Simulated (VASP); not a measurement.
Given:

```xyz
8
Lattice="5.4193 0.0000 0.0000 0.0000 5.4193 0.0000 0.0000 0.0000 5.4193" Properties=species:S:1:pos:R:3 pbc="T T T"
Nb     1.3548     0.0000     2.7097
Nb     4.0645     0.0000     2.7097
Nb     2.7097     4.0645     0.0000
Nb     2.7097     1.3548     0.0000
Nb     0.0000     2.7097     4.0645
Nb     0.0000     2.7097     1.3548
Sn     0.0000     0.0000     0.0000
Sn     2.7097     2.7097     2.7097
```

Computed with LDA (Ceperley-Alder, Perdew-Zunger), VASP's LDA PAW potentials (set 64) (plane waves; VASP 6.6.1). Numerical set-up: 210 eV cut-off, 4×4×4 Γ-centred mesh shifted by (0.5, 0.5, 0.5), Gaussian smearing of 0.50 eV, potentials Nb_sv Sn_d.

At this cut-off the stress carries a Pulay error, which pulls relaxed volumes low.  Energy and stress use the plane-wave basis of the starting cell.

Task: The ions, cell shape and volume are relaxed. Which structure does the run end with?

Result: 
```xyz
8
Lattice="5.0950 0.0000 0.0000 0.0000 5.0950 0.0000 0.0000 0.0000 5.0950" Properties=species:S:1:pos:R:3 pbc="T T T"
Nb     1.2738     0.0000     2.5475
Nb     3.8213     5.0950     2.5475
Nb     2.5475     3.8213     5.0950
Nb     2.5475     1.2738     0.0000
Nb     0.0000     2.5475     3.8213
Nb     0.0000     2.5475     1.2738
Sn     0.0000     0.0000     0.0000
Sn     2.5475     2.5475     2.5475
```
Space group Pm-3n (223), at a tolerance of 0.03 Å.

Task: How do energy and volume change from the first to the last step?

Result: The energy (σ→0) changes by -684.3 meV/atom and the volume by -16.9 %, in 8 ionic steps. Much of both changes is an artefact of the low cut-off: with the number of plane waves fixed, a shrinking cell is described by a better basis, which lowers the energy. Neither is a measure of how far the starting cell was from the true LDA minimum.

The structure comes from a computed database's Nb3Sn entry, with its cell scaled before the run; how it stands against other phases isn't given here. This run relaxes it. Symmetry was kept, so distortions that lower it aren't found. The k-mesh is coarse (spacing up to 0.31 per Å, 2π included), so the numbers may not be converged in it. The run is one of a series of settings (EDIFFG = -0.01, ENCUT = 210, GGA removed, IBRION = 2, ISIF = 3, ISMEAR = 0, NSW = 50, SIGMA = 0.5, KPOINTS 4×4×4 Γ-centred mesh shifted by (0.5, 0.5, 0.5), POTCAR Nb_sv Sn_d (LDA.64 set) against the base run), some of them coarse on purpose.
